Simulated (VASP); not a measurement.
Method: LDA (Ceperley-Alder, Perdew-Zunger), VASP's LDA PAW potentials (set 64) (plane waves; VASP).

VASP input:

### POSCAR
```
Ga2O3
1
    4.7651956190    -2.5302270701    -0.0040458273
    4.7651956190     2.5302270701    -0.0040458273
    3.4252371509     0.0000000000     4.1685617978
Ga O
4 6
Direct
  0.8556724350   0.8556724350   0.8556724350
  0.3556724350   0.3556724350   0.3556724350
  0.1443275650   0.1443275650   0.1443275650
  0.6443275650   0.6443275650   0.6443275650
  0.4474255976   0.0525744024   0.7500000000
  0.0525744024   0.7500000000   0.4474255976
  0.5525744024   0.9474255976   0.2500000000
  0.2500000000   0.5525744024   0.9474255976
  0.9474255976   0.2500000000   0.5525744024
  0.7500000000   0.4474255976   0.0525744024
```

File KPOINTS:
```
Regular mesh
0
Gamma
6 6 6
```

INCAR:
```
SYSTEM = Ga2O3
PREC = Accurate
ENCUT = 620
EDIFF = 1E-6
NELM = 100
ALGO = Normal
LREAL = .FALSE.
LASPH = .TRUE.
ISMEAR = 0
SIGMA = 0.05
LMAXMIX = 4
LWAVE = .FALSE.
LCHARG = .FALSE.
IBRION = 2
ISIF = 4
NSW = 40
EDIFFG = -0.005
```

POTCAR, in this order: Ga_d O (LDA.64 set). Program: vasp_std.

The run wrote:

**OSZICAR**
```
       N       E                     dE             d eps       ncg     rms          rms(c)
DAV:   1     0.126325740706E+04    0.12633E+04   -0.45418E+04  3868   0.349E+03
DAV:   2     0.212601812308E+03   -0.10507E+04   -0.10087E+04  3400   0.883E+02
DAV:   3    -0.538319449387E+02   -0.26643E+03   -0.25898E+03  3908   0.283E+02
DAV:   4    -0.754974223053E+02   -0.21665E+02   -0.21466E+02  4132   0.862E+01
DAV:   5    -0.762948645567E+02   -0.79744E+00   -0.79498E+00  4456   0.167E+01    0.163E+01
DAV:   6    -0.682101877907E+02    0.80847E+01   -0.33370E+01  6084   0.606E+01    0.483E+00
DAV:   7    -0.681998752959E+02    0.10312E-01   -0.25591E+00  3700   0.981E+00    0.310E+00
DAV:   8    -0.680958963520E+02    0.10398E+00   -0.53488E-01  4588   0.494E+00    0.118E+00
DAV:   9    -0.680694016287E+02    0.26495E-01   -0.15585E-01  4948   0.421E+00    0.136E-01
DAV:  10    -0.680700509426E+02   -0.64931E-03   -0.10080E-02  4700   0.975E-01    0.513E-02
DAV:  11    -0.680700379052E+02    0.13037E-04   -0.11315E-03  4540   0.427E-01    0.254E-02
DAV:  12    -0.680700471122E+02   -0.92069E-05   -0.18260E-04  3980   0.102E-01    0.166E-02
DAV:  13    -0.680700459155E+02    0.11966E-05   -0.33152E-05  4392   0.320E-02    0.411E-03
DAV:  14    -0.680700455866E+02    0.32891E-06   -0.17217E-06  2276   0.102E-02
   1 F= -.68070046E+02 E0= -.68070046E+02  d E =-.680700E+02
       N       E                     dE             d eps       ncg     rms          rms(c)
DAV:   1    -0.680757183129E+02   -0.56724E-02   -0.21240E-01  3452   0.268E+00    0.475E-01
DAV:   2    -0.680731327321E+02    0.25856E-02   -0.74101E-03  4320   0.913E-01    0.285E-01
DAV:   3    -0.680714160240E+02    0.17167E-02   -0.16928E-03  4864   0.489E-01    0.175E-02
DAV:   4    -0.680714790456E+02   -0.63022E-04   -0.68570E-04  3588   0.199E-01    0.129E-02
DAV:   5    -0.680714778163E+02    0.12293E-05   -0.23298E-05  5020   0.408E-02    0.522E-03
DAV:   6    -0.680714777213E+02    0.95048E-07   -0.17804E-06  2628   0.143E-02
   2 F= -.68071478E+02 E0= -.68071478E+02  d E =-.143213E-02
       N       E                     dE             d eps       ncg     rms          rms(c)
DAV:   1    -0.680721392124E+02   -0.66140E-03   -0.28061E-02  3428   0.974E-01    0.173E-01
DAV:   2    -0.680717985709E+02    0.34064E-03   -0.98181E-04  4316   0.334E-01    0.104E-01
DAV:   3    -0.680715719537E+02    0.22662E-03   -0.22272E-04  4860   0.178E-01    0.631E-03
DAV:   4    -0.680715802981E+02   -0.83444E-05   -0.90597E-05  3588   0.722E-02    0.471E-03
DAV:   5    -0.680715800798E+02    0.21834E-06   -0.25644E-06  3248   0.146E-02
   3 F= -.68071580E+02 E0= -.68071580E+02  d E =-.153449E-02
       N       E                     dE             d eps       ncg     rms          rms(c)
DAV:   1    -0.680716323890E+02   -0.52091E-04   -0.31978E-02  4288   0.843E-01    0.196E-02
DAV:   2    -0.680716982274E+02   -0.65838E-04   -0.71025E-04  4476   0.176E-01    0.102E-02
DAV:   3    -0.680716977632E+02    0.46411E-06   -0.16870E-05  4488   0.268E-02    0.271E-03
DAV:   4    -0.680716977664E+02   -0.31869E-08   -0.11381E-06  2116   0.933E-03
   4 F= -.68071698E+02 E0= -.68071698E+02  d E =-.117687E-03
       N       E                     dE             d eps       ncg     rms          rms(c)
DAV:   1    -0.680717076051E+02   -0.98418E-05   -0.95102E-03  4300   0.459E-01    0.105E-02
DAV:   2    -0.680717271874E+02   -0.19582E-04   -0.21020E-04  4432   0.962E-02    0.556E-03
DAV:   3    -0.680717270597E+02    0.12775E-06   -0.48505E-06  3972   0.142E-02
   5 F= -.68071727E+02 E0= -.68071727E+02  d E =-.146980E-03
       N       E                     dE             d eps       ncg     rms          rms(c)
DAV:   1    -0.680716335065E+02    0.93681E-04   -0.38004E-02  4268   0.919E-01    0.213E-02
DAV:   2    -0.680717121416E+02   -0.78635E-04   -0.84545E-04  4452   0.193E-01    0.111E-02
DAV:   3    -0.680717116795E+02    0.46209E-06   -0.19816E-05  4588   0.300E-02    0.305E-03
DAV:   4    -0.680717116668E+02    0.12651E-07   -0.13332E-06  2232   0.103E-02
   6 F= -.68071712E+02 E0= -.68071712E+02  d E =-.131587E-03
       N       E                     dE             d eps       ncg     rms          rms(c)
DAV:   1    -0.680716919150E+02    0.19765E-04   -0.18981E-02  4268   0.650E-01    0.156E-02
DAV:   2    -0.680717330416E+02   -0.41127E-04   -0.44360E-04  4428   0.139E-01    0.776E-03
DAV:   3    -0.680717327794E+02    0.26226E-06   -0.92794E-06  4204   0.185E-02
   7 F= -.68071733E+02 E0= -.68071733E+02  d E =-.152700E-03
       N       E                     dE             d eps       ncg     rms          rms(c)
DAV:   1    -0.680717317355E+02    0.13061E-05   -0.47255E-04  4364   0.103E-01    0.223E-03
DAV:   2    -0.680717327573E+02   -0.10218E-05   -0.11068E-05  3912   0.222E-02    0.128E-03
DAV:   3    -0.680717327453E+02    0.12025E-07   -0.30271E-07  1868   0.384E-03
   8 F= -.68071733E+02 E0= -.68071733E+02  d E =-.152666E-03
       N       E                     dE             d eps       ncg     rms          rms(c)
DAV:   1    -0.680717326106E+02    0.14675E-06   -0.13420E-04  3664   0.550E-02    0.128E-03
DAV:   2    -0.680717328931E+02   -0.28258E-06   -0.30818E-06  2684   0.125E-02
   9 F= -.68071733E+02 E0= -.68071733E+02  d E =-.152813E-03
       N       E                     dE             d eps       ncg     rms          rms(c)
DAV:   1    -0.680717292292E+02    0.33814E-05   -0.39265E-03  3632   0.283E-01    0.859E-03
DAV:   2    -0.680717400430E+02   -0.10814E-04   -0.11948E-04  4588   0.600E-02    0.544E-03
DAV:   3    -0.680717395883E+02    0.45476E-06   -0.13190E-06  2540   0.816E-03
  10 F= -.68071740E+02 E0= -.68071740E+02  d E =-.669513E-05
```

File OUTCAR:
```
------------------------ aborting loop because EDIFF is reached ----------------------------------------
  FORCE on cell =-STRESS in cart. coord.  units (eV):
  Direction    XX          YY          ZZ          XY          YZ          ZX
  --------------------------------------------------------------------------------------
  Total       -7.8524016     -7.8565376     -7.8561104     -0.0000000      0.0000000      0.0013274
  in kB     -125.0701689   -125.1360466   -125.1292422     -0.0000000      0.0000000      0.0211421
  external PRESSURE =    -125.1118192 kB  Pullay stress =       0.0000000 kB
  volume of cell :      100.59
      direct lattice vectors                 reciprocal lattice vectors
     4.780373710 -2.525551853  0.003663226     0.104660573 -0.197976533 -0.086441087
     4.780373710  2.525551853  0.003663226     0.104660573  0.197976533 -0.086441087
     3.442891038  0.000000000  4.168561055    -0.000183946  0.000000000  0.240042857
 POSITION                                       TOTAL-FORCE (eV/Angst)
 -----------------------------------------------------------------------------------
     11.12302      0.00000      3.57196         0.001023     -0.000000      0.000328
      4.62121      0.00000      1.48402         0.001023     -0.000000      0.000328
      1.88061      0.00000      0.60393        -0.001023     -0.000000     -0.000328
      8.38243      0.00000      2.69187        -0.001023     -0.000000     -0.000328
      4.97236     -0.99786      3.12825        -0.000000      0.000970     -0.000000
      5.37687      1.76170      1.86859         0.000257     -0.000485     -0.000800
      8.03128      0.99786      1.04764        -0.000000     -0.000970     -0.000000
      7.09832      0.76385      3.95287         0.000257      0.000485     -0.000800
      7.62676     -1.76170      2.30730        -0.000257      0.000485      0.000800
      5.90532     -0.76385      0.22302        -0.000257     -0.000485      0.000800
 -----------------------------------------------------------------------------------
    total drift:                                0.000000      0.000000      0.000000
  FREE ENERGIE OF THE ION-ELECTRON SYSTEM (eV)
  ---------------------------------------------------
  free  energy   TOTEN  =       -68.0717395883 eV

  energy  without entropy=      -68.0717395883  energy(sigma->0) =      -68.07173959

 reached required accuracy - stopping structural energy minimisation
```
(Selected blocks of OUTCAR.)

### CONTCAR
```
Ga2O3
   1.00000000000000
     4.7803737098489583   -2.5255518527505059    0.0036632261966907
     4.7803737098489583    2.5255518527505059    0.0036632261966907
     3.4428910378277737    0.0000000000000000    4.1685610546514340
  Ga              O
     4     6
Direct
     0.8553778894109821    0.8553778894109821    0.8553778894098228
     0.3553778894109822    0.3553778894109822    0.3553778894098227
     0.1446221105890178    0.1446221105890178    0.1446221105901772
     0.6446221105890179    0.6446221105890179    0.6446221105901772
     0.4475521259155406    0.0524478740844593    0.7500000000000000
     0.0524478740849065    0.7500000000004471    0.4475521259149178
     0.5524478740844593    0.9475521259155407    0.2500000000000000
     0.2500000000004472    0.5524478740849065    0.9475521259149178
     0.9475521259150935    0.2499999999995528    0.5524478740850822
     0.7499999999995529    0.4475521259150935    0.0524478740850822
```

The compound is Ga2O3 in the corundum structure, the metastable α form; monoclinic β is stable. This cell is one point of a volume scan, at 1.06 of the reference volume. Symmetry was kept, so distortions that lower it aren't found.
